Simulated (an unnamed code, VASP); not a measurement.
# HfTeS in two plane-wave programs

One calculation is typed for both programs; each brings its own data sets. How far apart do they land? The cell is taken from a series of runs on this material, whose earlier steps may have relaxed, scaled, displaced or heated it; both programs get it as it stands.

Calculated with the unnamed code; plane waves, with VASP 6.6.1 beside it; PBEsol.

### Step 1. Starting point

The cell holds 3 atoms: 1 Hf, 1 S and 1 Te. Cell: a = 3.734 Å, b = 3.875 Å, c = 30.000 Å, α = 90.0°, β = 90.0°, γ = 118.8°. Vacuum lies along c.

Coordinates:

```
Hf S Te
1.0
     3.73440    0.00000    0.00000
    -1.86720    3.39579    0.00000
     0.00000    0.00000   30.00000
Hf S Te
1 1 1
Direct
  0.00050 0.00099 0.33907
  0.32928 0.65856 0.38066
  0.67022 0.34045 0.27695
```

### Step 2. VASP: zone-centre phonons, PBEsol

Second derivatives magnify differences that forces hide, and they need a tight electronic threshold.

Lines of VASP's logs that name or quote its potential files are left out.

The input, INCAR:

```
SYSTEM = HfTeS
PREC = Accurate
ENCUT = 500
EDIFF = 1E-08
NELM = 120
ISMEAR = 1
SIGMA = 0.2
LREAL = .FALSE.
ALGO = Normal
GGA = PS
NBANDS = 17
LASPH = .TRUE.
LORBIT = 11
LWAVE = .FALSE.
LCHARG = .FALSE.
ISIF = 2
IBRION = 8
GGA_COMPAT = .FALSE.
NELMDL = -8
KPAR = 2
```

The input, POSCAR:

```
HfTeS
1.0
    3.7343976054      0.0000000000      0.0000000000
   -1.8671988027      3.3957873536      0.0000000000
    0.0000000000      0.0000000000     30.0000000000
Hf S Te
1 1 1
Direct
    0.0004969221      0.0009938443      0.3390654702
    0.3292796582      0.6585593166      0.3806550738
    0.6702234194      0.3404468390      0.2769461228
```

The input, KPOINTS:

```
Automatic mesh
0
Gamma
15 15 1
0 0 0
```

The projector-augmented-wave data sets are Hf_pv, S and Te (PBE family, release 64).

Launch:

```console
$ mpirun -np 2 vasp_std
```

Numbers of over 12 decimals in the logs are rounded to 6 here.

Output:

```text
[banner, memory and clock lines left out]
running    2 mpi-ranks, on    1 nodes
 distrk:  each k-point on    1 cores,    2 groups
 distr:  one band on    1 cores,    1 groups

 POSCAR found type information on POSCAR HfS Te
 POSCAR found :  3 types and       3 ions
|                                                                             |
|               ----> ADVICE to this user running VASP <----                  |
|                                                                             |
|     You enforced a specific xc type in the INCAR file but a different       |
|     [... a line on the potential file left out ...]
|     I HOPE YOU KNOW WHAT YOU ARE DOING!                                     |
|                                                                             |

 LDA part: xc-table for (Slater+PW92), standard interpolation
 POSCAR, INCAR and KPOINTS ok, starting setup
 FFT: planning ... GRIDC
 FFT: planning ... GRID_SOFT
 FFT: planning ... GRID
 WAVECAR not read
 entering main loop
       N       E                     dE             d eps       ncg     rms          rms(c)
DAV:   1     0.101454746653E+03    0.10145E+03   -0.86554E+03  2728   0.868E+02
DAV:   2    -0.990133991638E+01   -0.11136E+03   -0.10845E+03  2866   0.156E+02
DAV:   3    -0.229856991691E+02   -0.13084E+02   -0.13027E+02  3137   0.528E+01
DAV:   4    -0.232628727663E+02   -0.27717E+00   -0.27581E+00  3431   0.925E+00
DAV:   5    -0.232679600324E+02   -0.50873E-02   -0.50861E-02  3382   0.107E+00
DAV:   6    -0.232680180400E+02   -0.58008E-04   -0.58002E-04  3456   0.106E-01
DAV:   7    -0.232680192097E+02   -0.11697E-05   -0.11698E-05  3392   0.132E-02
DAV:   8    -0.232680192282E+02   -0.18480E-07   -0.18180E-07  3456   0.154E-03    0.454E+01
DAV:   9    -0.220011193273E+02    0.12669E+01   -0.41164E+00  2516   0.896E+00    0.325E+01
DAV:  10    -0.219562320563E+02    0.44887E-01   -0.17674E+00  2862   0.709E+00    0.840E+00
DAV:  11    -0.218837134584E+02    0.72519E-01   -0.38127E-01  2812   0.332E+00    0.167E+00
DAV:  12    -0.218810101546E+02    0.27033E-02   -0.49251E-02  2893   0.115E+00    0.510E-01
DAV:  13    -0.218806319612E+02    0.37819E-03   -0.39208E-03  2997   0.358E-01    0.182E-01
DAV:  14    -0.218804789925E+02    0.15297E-03   -0.41744E-04  3094   0.117E-01    0.957E-02
[...]
DAV:  24    -0.218811621199E+02   -0.28444E-05   -0.20156E-08  2636   0.460E-04    0.535E-04
DAV:  25    -0.218811689956E+02   -0.68757E-05   -0.24380E-07  2599   0.116E-03    0.451E-04
DAV:  26    -0.218811704901E+02   -0.14945E-05   -0.20916E-08  2518   0.353E-04    0.463E-04
DAV:  27    -0.218811710703E+02   -0.58022E-06   -0.15854E-09  2607   0.154E-04    0.225E-04
DAV:  28    -0.218811717544E+02   -0.68409E-06   -0.11086E-08  2181   0.258E-04    0.103E-04
DAV:  29    -0.218811718031E+02   -0.48727E-07    0.13973E-10  2580   0.684E-05    0.740E-05
DAV:  30    -0.218811719031E+02   -0.99966E-07   -0.38942E-10  2146   0.743E-05    0.371E-05
DAV:  31    -0.218811719050E+02   -0.19456E-08    0.33905E-10  2222   0.198E-05
   1 F= -.21881172E+02 E0= -.21882029E+02  d E =0.257212E-02
 Linear response reoptimize wavefunctions to high precision
DAV:   1    -0.218811719118E+02   -0.67889E-08    0.33672E-10  2163   0.204E-05
DAV:   2    -0.218811719119E+02   -0.54570E-10    0.35284E-10  1618   0.742E-06
 Linear response DOF=           9
 Linear response progress:
  Degree of freedom:   1/  9
       N       E                     dE             d eps       ncg     rms          rms(c)
RMM:   1    -0.217516899179E+00   -0.21752E+00    0.42621E+00  4039   0.130E+01
RMM:   2    -0.223050344805E+00   -0.55334E-02   -0.41159E-02  5832   0.131E+00    0.592E-01
RMM:   3    -0.222674634487E+00    0.37571E-03   -0.21373E-03  8291   0.225E-01    0.234E-01
RMM:   4    -0.222302084246E+00    0.37255E-03   -0.19780E-04  8254   0.773E-02    0.155E-01
RMM:   5    -0.221948705291E+00    0.35338E-03   -0.47566E-05  8383   0.437E-02    0.125E-02
RMM:   6    -0.221931284355E+00    0.17421E-04   -0.35783E-06  8602   0.118E-02    0.917E-03
[...]
RMM:   3    -0.104506113582E+00   -0.29041E-03   -0.46111E-04  6657   0.110E-01    0.306E-01
RMM:   4    -0.105089875728E+00   -0.58376E-03   -0.36527E-04  6546   0.891E-02    0.256E-02
RMM:   5    -0.104921804036E+00    0.16807E-03   -0.29411E-05  6759   0.262E-02    0.139E-02
RMM:   6    -0.104897567540E+00    0.24236E-04   -0.33927E-06  7275   0.871E-03    0.576E-03
RMM:   7    -0.104929986996E+00   -0.32419E-04   -0.11546E-06  6424   0.499E-03    0.216E-03
RMM:   8    -0.104917930917E+00    0.12056E-04   -0.11511E-07  6593   0.172E-03    0.120E-03
RMM:   9    -0.104918332883E+00   -0.40197E-06   -0.18170E-09  7422   0.561E-04    0.292E-04
RMM:  10    -0.104917724712E+00    0.60817E-06   -0.81376E-09  6669   0.230E-04    0.681E-05
RMM:  11    -0.104917673308E+00    0.51405E-07   -0.17774E-08  7766   0.791E-05    0.804E-05
RMM:  12    -0.104917662136E+00    0.11172E-07   -0.11537E-08  7480   0.261E-05    0.345E-05
RMM:  13    -0.104917629354E+00    0.32782E-07   -0.15557E-08  7152   0.210E-05    0.721E-06
RMM:  14    -0.104917631397E+00   -0.20433E-08   -0.23035E-08  7624   0.117E-05    0.109E-06
 first order change of Fermi-energy  -0.75617E-03
 force on displaced ion       2 direction 1 :  -5.356   0.012   0.001
 Linear response progress:
[...]
RMM:   3    -0.137693033593E+00    0.47585E-04   -0.56797E-04  3890   0.105E-01    0.243E-01
RMM:   4    -0.137804898692E+00   -0.11187E-03   -0.18106E-04  4068   0.517E-02    0.373E-02
RMM:   5    -0.137753772028E+00    0.51127E-04   -0.13699E-05  3976   0.170E-02    0.222E-02
RMM:   6    -0.137722915187E+00    0.30857E-04   -0.19083E-06  3922   0.619E-03    0.882E-03
RMM:   7    -0.137717436930E+00    0.54783E-05   -0.38802E-07  3919   0.292E-03    0.165E-03
RMM:   8    -0.137723169692E+00   -0.57328E-05   -0.14719E-07  3870   0.135E-03    0.142E-03
RMM:   9    -0.137719818081E+00    0.33516E-05   -0.11317E-07  3924   0.105E-03    0.725E-04
RMM:  10    -0.137718022850E+00    0.17952E-05   -0.55033E-09  3763   0.322E-04    0.344E-04
RMM:  11    -0.137715750411E+00    0.22724E-05   -0.46916E-08  4046   0.529E-04    0.130E-04
RMM:  12    -0.137715459010E+00    0.29140E-06   -0.16223E-08  4139   0.296E-04    0.747E-05
RMM:  13    -0.137714858549E+00    0.60046E-06   -0.58921E-09  4146   0.249E-04    0.666E-05
RMM:  14    -0.137714839050E+00    0.19499E-07   -0.23942E-08  4159   0.113E-04    0.316E-05
RMM:  15    -0.137714913803E+00   -0.74753E-07    0.39175E-09  4230   0.105E-04    0.172E-05
RMM:  16    -0.137714902355E+00    0.11448E-07   -0.10439E-08  4065   0.445E-05    0.586E-06
RMM:  17    -0.137714868798E+00    0.33557E-07   -0.65063E-09  3997   0.335E-05    0.742E-06
RMM:  18    -0.137714842833E+00    0.25966E-07    0.22437E-10  4002   0.255E-05    0.365E-06
RMM:  19    -0.137714842107E+00    0.72542E-09    0.26821E-09  3770   0.126E-05    0.210E-06
 first order change of Fermi-energy  -0.16198E+01
 force on displaced ion       2 direction 3 :   0.000   0.470  -7.751
 Linear response progress:
  Degree of freedom:   7/  9
       N       E                     dE             d eps       ncg     rms          rms(c)
RMM:   1    -0.410951542786E-01   -0.41095E-01    0.29538E-02  9372   0.887E-01
RMM:   2    -0.420397534476E-01   -0.94460E-03   -0.17718E-03  7249   0.196E-01    0.238E-01
RMM:   3    -0.421294731892E-01   -0.89720E-04   -0.17647E-04  6858   0.670E-02    0.148E-01
RMM:   4    -0.423261943558E-01   -0.19672E-03   -0.72167E-05  6650   0.448E-02    0.108E-02
RMM:   5    -0.423000508824E-01    0.26143E-04   -0.44874E-06  7096   0.113E-02    0.621E-03
RMM:   6    -0.422887940194E-01    0.11257E-04   -0.77954E-07  7005   0.456E-03    0.196E-03
RMM:   7    -0.422901971930E-01   -0.14032E-05   -0.97192E-08  7228   0.140E-03    0.130E-03
RMM:   8    -0.422883855984E-01    0.18116E-05   -0.51356E-09  6960   0.570E-04    0.443E-04
RMM:   9    -0.422886284964E-01   -0.24290E-06   -0.48541E-08  7391   0.190E-04    0.221E-04
RMM:  10    -0.422887257911E-01   -0.97295E-07   -0.11357E-08  7306   0.793E-05    0.782E-05
RMM:  11    -0.422886896780E-01    0.36113E-07    0.15182E-08  7582   0.254E-05    0.923E-06
RMM:  12    -0.422886670421E-01    0.22636E-07   -0.34607E-09  7469   0.119E-05    0.859E-06
RMM:  13    -0.422886583837E-01    0.86584E-08   -0.11407E-08  6524   0.834E-06    0.111E-06
 first order change of Fermi-energy  -0.88480E-03
 force on displaced ion       3 direction 1 :  -2.802  -0.003   0.003
 Linear response progress:
  Degree of freedom:   8/  9
       N       E                     dE             d eps       ncg     rms          rms(c)
RMM:   1    -0.422669547164E-01   -0.42267E-01    0.33308E-02  5341   0.891E-01
RMM:   2    -0.432186127640E-01   -0.95166E-03   -0.18350E-03  4032   0.199E-01    0.243E-01
RMM:   3    -0.433155172586E-01   -0.96904E-04   -0.18838E-04  3839   0.693E-02    0.152E-01
RMM:   4    -0.435266019926E-01   -0.21108E-03   -0.77851E-05  3745   0.465E-02    0.111E-02
RMM:   5    -0.434991786082E-01    0.27423E-04   -0.44968E-06  3983   0.115E-02    0.662E-03
RMM:   6    -0.434874897707E-01    0.11689E-04   -0.76036E-07  3933   0.474E-03    0.197E-03
RMM:   7    -0.434887506251E-01   -0.12609E-05   -0.71233E-08  4066   0.143E-03    0.137E-03
RMM:   8    -0.434872906048E-01    0.14600E-05   -0.65328E-09  3971   0.543E-04    0.573E-04
RMM:   9    -0.434871103191E-01    0.18029E-06   -0.26732E-08  4191   0.205E-04    0.176E-04
RMM:  10    -0.434873105954E-01   -0.20028E-06   -0.61135E-09  4014   0.814E-05    0.108E-04
RMM:  11    -0.434872496918E-01    0.60904E-07    0.52761E-09  3972   0.359E-05    0.117E-05
RMM:  12    -0.434872172331E-01    0.32459E-07    0.42045E-09  3973   0.187E-05    0.827E-06
RMM:  13    -0.434871951858E-01    0.22047E-07   -0.11725E-08  3965   0.248E-05    0.795E-06
RMM:  14    -0.434871999320E-01   -0.47462E-08   -0.67756E-09  3891   0.129E-05    0.859E-06
 first order change of Fermi-energy   0.18279E-01
 force on displaced ion       3 direction 2 :   0.000  -2.804   0.313
 Linear response progress:
  Degree of freedom:   9/  9
       N       E                     dE             d eps       ncg     rms          rms(c)
RMM:   1    -0.789154972169E-01   -0.78915E-01    0.53352E-02  5301   0.939E-01
RMM:   2    -0.792773783259E-01   -0.36188E-03   -0.23190E-03  4120   0.231E-01    0.482E-01
RMM:   3    -0.792036061505E-01    0.73772E-04   -0.25535E-04  3749   0.805E-02    0.291E-01
RMM:   4    -0.792665660086E-01   -0.62960E-04   -0.92702E-05  3601   0.431E-02    0.430E-02
RMM:   5    -0.792510466503E-01    0.15519E-04   -0.14275E-05  3757   0.186E-02    0.132E-02
RMM:   6    -0.792421981833E-01    0.88485E-05   -0.13824E-06  3957   0.580E-03    0.752E-03
RMM:   7    -0.792363853189E-01    0.58129E-05   -0.52213E-07  4025   0.295E-03    0.255E-03
RMM:   8    -0.792406293234E-01   -0.42440E-05   -0.40522E-08  3851   0.123E-03    0.194E-03
RMM:   9    -0.792417347603E-01   -0.11054E-05   -0.90338E-09  4132   0.453E-04    0.125E-03
RMM:  10    -0.792424349499E-01   -0.70019E-06   -0.20615E-08  3881   0.384E-04    0.323E-04
RMM:  11    -0.792436607739E-01   -0.12258E-05   -0.91085E-09  3869   0.227E-04    0.175E-04
RMM:  12    -0.792444368361E-01   -0.77606E-06   -0.17148E-08  4119   0.241E-04    0.139E-04
RMM:  13    -0.792451352015E-01   -0.69837E-06   -0.16708E-08  4181   0.231E-04    0.684E-05
RMM:  14    -0.792452360483E-01   -0.10085E-06   -0.18678E-08  4234   0.888E-05    0.206E-05
RMM:  15    -0.792452849600E-01   -0.48912E-07   -0.32853E-08  4266   0.592E-05    0.174E-05
RMM:  16    -0.792452537416E-01    0.31218E-07   -0.78745E-09  4265   0.446E-05    0.282E-05
RMM:  17    -0.792452503669E-01    0.33747E-08   -0.82976E-09  4051   0.255E-05    0.120E-05
 first order change of Fermi-energy  -0.56723E+00
 force on displaced ion       3 direction 3 :   0.000   0.303  -9.025
 Linear response finished
```

Hardware: 2 MPI ranks of Intel Xeon 6975P-C (Granite Rapids), shared host.

From OUTCAR (step 2):

```text
ion  position               nearest neighbor table
   1  0.000  0.001  0.339-   2 2.53   2 2.53   2 2.56   3 2.88   3 2.88   3 2.92
   2  0.329  0.659  0.381-   1 2.53   1 2.53   1 2.56
   3  0.670  0.340  0.277-   1 2.88   1 2.88   1 2.92

  LATTYP: Found a base centered orthorhombic cell.
 ALAT       =     3.7343976054
 B/A-ratio  =     1.8186533478
 C/A-ratio  =     8.0334241744

 Subroutine GETGRP returns: Found  2 space group operations
 (whereof  2 operations were pure point group operations)

The static configuration has the point symmetry C_1h.

 Found     64 irreducible k-points:

   k-points           NKPTS =     64   k-points in BZ     NKDIM =     64   number of bands    NBANDS=     17

   dimension x,y,z NGX =    28 NGY =   28 NGZ =  224
   dimension x,y,z NGXF=    56 NGYF=   56 NGZF=  448

   ENCUT  =  500.0 eV  36.75 Ry    6.06 a.u.   6.81  7.07 54.70*2*pi/ulx,y,z

   NELECT =      22.0000    total number of electrons

 k-points in reciprocal lattice and weights: Automatic mesh
   0.00000000  0.00000000  0.00000000       0.004
   0.06666667  0.00000000  0.00000000       0.018
   0.13333333  0.00000000  0.00000000       0.018
   0.20000000  0.00000000  0.00000000       0.018
   0.26666667  0.00000000  0.00000000       0.018
   0.33333333  0.00000000  0.00000000       0.018
   0.40000000  0.00000000  0.00000000       0.018
   0.46666667  0.00000000  0.00000000       0.018
   0.00000000  0.06666667  0.00000000       0.009
[...]
0.00000000  0.46666667  0.00000000       0.009
   0.06666667  0.46666667  0.00000000       0.009

 average (electrostatic) potential at core
       1 -45.9999       2 -94.6464       3 -96.4858

  Total       -0.5092989     -2.3202144     -0.0897988      0.0000000      0.0045428      0.0000000
  in kB       -2.1448703     -9.7713914     -0.3781804      0.0000000      0.0191318      0.0000000
  external PRESSURE =      -4.0981474 kB  Pullay stress =       0.0000000 kB

  energy-cutoff  :      500.00
  volume of cell :      380.44
      direct lattice vectors                 reciprocal lattice vectors
     3.734397605  0.000000000  0.000000000     0.267780806  0.147241257  0.000000000
    -1.867198803  3.395787354  0.000000000     0.000000000  0.294482515  0.000000000
     0.000000000  0.000000000 30.000000000     0.000000000  0.000000000  0.033333333

 POSITION                                       TOTAL-FORCE (eV/Angst)
 -----------------------------------------------------------------------------------
     -0.00000      0.00337     10.17196        -0.000000     -0.000505      0.022032
     -0.00000      2.23633     11.41965         0.000000      0.001730     -0.037390
      1.86720      1.15609      8.30838        -0.000000     -0.001226      0.015358
 -----------------------------------------------------------------------------------
    total drift:                                0.000000     -0.000067     -0.000272

 Eigenvectors and eigenvalues of the dynamical matrix
 ----------------------------------------------------

   1 f  =    8.309937 THz    52.212872 2PiTHz  277.189650 cm-1    34.367121 meV
             X         Y         Z           dx          dy          dz
     -0.000000  0.003375 10.171964    -0.000000    0.056712   -0.398903
     -0.000000  2.236327 11.419652     0.000000   -0.154944    0.901746
      1.867199  1.156085  8.308384    -0.000000    0.010845    0.019741

   2 f  =    6.724014 THz    42.248229 2PiTHz  224.288981 cm-1    27.808277 meV
             X         Y         Z           dx          dy          dz
     -0.000000  0.003375 10.171964     0.269688   -0.000000   -0.000000
     -0.000000  2.236327 11.419652    -0.949952    0.000000    0.000000
      1.867199  1.156085  8.308384     0.157667   -0.000000   -0.000000

   3 f  =    6.550878 THz    41.160383 2PiTHz  218.513783 cm-1    27.092244 meV
             X         Y         Z           dx          dy          dz
     -0.000000  0.003375 10.171964    -0.000000   -0.259937   -0.053964
     -0.000000  2.236327 11.419652     0.000000    0.937335    0.155804
      1.867199  1.156085  8.308384     0.000000   -0.162620   -0.014299

   4 f  =    5.270757 THz    33.117141 2PiTHz  175.813519 cm-1    21.798088 meV
             X         Y         Z           dx          dy          dz
     -0.000000  0.003375 10.171964     0.000000   -0.025556    0.555711
     -0.000000  2.236327 11.419652    -0.000000   -0.023075    0.260211
      1.867199  1.156085  8.308384    -0.000000    0.042007   -0.787734

   5 f  =    2.663328 THz    16.734182 2PiTHz   88.839053 cm-1    11.014634 meV
             X         Y         Z           dx          dy          dz
     -0.000000  0.003375 10.171964     0.631825   -0.000000   -0.000000
     -0.000000  2.236327 11.419652     0.051004   -0.000000    0.000000
      1.867199  1.156085  8.308384    -0.773431    0.000000    0.000000

   6 f  =    2.652279 THz    16.664761 2PiTHz   88.470505 cm-1    10.968940 meV
             X         Y         Z           dx          dy          dz
     -0.000000  0.003375 10.171964     0.000000    0.633287    0.036047
     -0.000000  2.236327 11.419652     0.000000    0.044388   -0.006120
      1.867199  1.156085  8.308384    -0.000000   -0.770764   -0.039540

   7 f/i=    0.000157 THz     0.000984 2PiTHz    0.005225 cm-1     0.000648 meV
             X         Y         Z           dx          dy          dz
     -0.000000  0.003375 10.171964     0.000000   -0.008169   -0.726486
     -0.000000  2.236327 11.419652     0.000000   -0.003480   -0.307928
      1.867199  1.156085  8.308384     0.000000   -0.006934   -0.614224

   8 f/i=    0.001775 THz     0.011150 2PiTHz    0.059195 cm-1     0.007339 meV
             X         Y         Z           dx          dy          dz
     -0.000000  0.003375 10.171964    -0.000000   -0.726253    0.008214
     -0.000000  2.236327 11.419652    -0.000000   -0.308028    0.003622
      1.867199  1.156085  8.308384    -0.000000   -0.614449    0.006809

   9 f/i=    0.001990 THz     0.012505 2PiTHz    0.066389 cm-1     0.008231 meV
             X         Y         Z           dx          dy          dz
     -0.000000  0.003375 10.171964     0.726681   -0.000000    0.000000
     -0.000000  2.236327 11.419652     0.308203   -0.000000    0.000000
      1.867199  1.156085  8.308384     0.613959   -0.000000    0.000000

 ELASTIC MODULI CONTR FROM IONIC RELAXATION (kBar)
 Direction    XX          YY          ZZ          XY          YZ          ZX
 --------------------------------------------------------------------------------
 XX         -95.2242    -60.1749   -123.8692      0.0000     48.2411     -0.0000
 YY         -60.1749    -76.7950   -112.3252     -0.0000    -27.3457      0.0000
 ZZ        -123.8692   -112.3252   -206.6202     -0.0000      6.7104      0.0000
 XY           0.0000     -0.0000     -0.0000    -20.9395     -0.0000     43.4635
 YZ          48.2411    -27.3457      6.7104     -0.0000   -116.5745      0.0000
 ZX          -0.0000      0.0000      0.0000     43.4635      0.0000    -96.9333
 --------------------------------------------------------------------------------
```

(Continued in part 2 of 2.)

[Lines on the potential files, build, host, timing and source positions are cut from VASP's logs without a mark.]

[Logs are printed without paths, hosts, clocks, repeated set-up lines and the standing remarks that a program may print on its own settings, such as how far it seeks lower states.]

[Hosts, paths, dates, database ids (printed as entryN), source tags and the programs' standing remarks are cut or masked in the printed files.]

[VASP runs that did not converge can be left out without a line of their own.]
